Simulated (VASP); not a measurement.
## BiBF2: single point with PBE+D3(BJ)

Slab: BiBF2, a slab with vacuum.

```
B Bi F
1.0
     3.86700    0.00000    0.00000
    -1.93350    3.34892    0.00000
     0.00000    0.00000   32.00000
B Bi F
1 1 2
Direct
  0.33333 0.66667 0.51043
  0.66667 0.33333 0.48958
  0.33333 0.66667 0.55345
  0.66667 0.33333 0.42654
```

The cell was built by a generator and needn't be a form met in nature.

```
Program             : VASP 6.6.1
Task                : single point
Functional          : PBE
Dispersion          : D3(BJ)
Potentials or basis : VASP PAW PBE potentials, release 64 (B, Bi_d, F)
Cutoff              : 520 eV
k mesh              : 12 × 12 × 1
Occupations         : gaussian, width 0.01 eV
Spin                : no spin polarisation
```

The largest force is 0.729 eV/Å. The band gap on the k mesh is 0.40 eV, direct. The dispersion energy per atom is -0.099 eV.

Forces on the atoms (eV/Å):
```
B    0.000  0.000 -0.344
Bi   0.000  0.000 -0.262
F    0.000  0.000  0.729
F    0.000  0.000 -0.123
```

Levels at points of the mesh, in eV from the valence-band top:
```tsv
k point	band 12	band 13	band 14	band 15	band 16	band 17	band 18	band 19	band 20	band 21
(0.00, 0.00, 0.00)	-4.97	-3.61	-3.61	0.00	0.00	0.40	1.30	4.36	4.36	4.52
(0.50, 0.00, 0.00)	-5.92	-4.43	-3.77	-3.61	-1.56	1.72	2.62	5.42	6.75	8.00
```

It took 10 min on 1 thread of AMD EPYC 7R43 64-Core Processor (Zen 3) (shared host), peak memory 0.58 GiB.

Caveat: spin-orbit coupling is left out, which as a rule narrows the gap of such compounds by several tenths of an eV.
